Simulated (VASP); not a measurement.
Consider the following.

```xyz
3
Lattice="1.8345 -3.1774 0.0000 1.8345 3.1774 0.0000 0.0000 0.0000 5.8037" Properties=species:S:1:pos:R:3 pbc="T T T"
Sn     0.0000     0.0000     0.0000
S      1.8345     1.0591     1.4762
S      1.8345    -1.0591     4.3275
```

All values below come from PBE GGA with D3 dispersion (Becke-Johnson damping), VASP's PBE PAW potentials (set 64) (plane waves; VASP 6.6.1). Settings: 520 eV cut-off, 8×8×5 Γ-centred mesh, tetrahedra with Blöchl corrections, potentials Sn_d S.

Task: The job: SnS2 (1T layered), 3 atoms, PBE-D3(BJ), static run, 520 eV, 8×8×5 Γ-centred mesh. Roughly how much core time does it take on a busy server core?

Result: About 60 core-seconds (one run on a shared machine, a rough figure). It had 40 irreducible k-points, 17 bands, up to 1834 plane waves and 14 electronic steps.

The compound is SnS2 in the 1T layered structure. It was relaxed first.
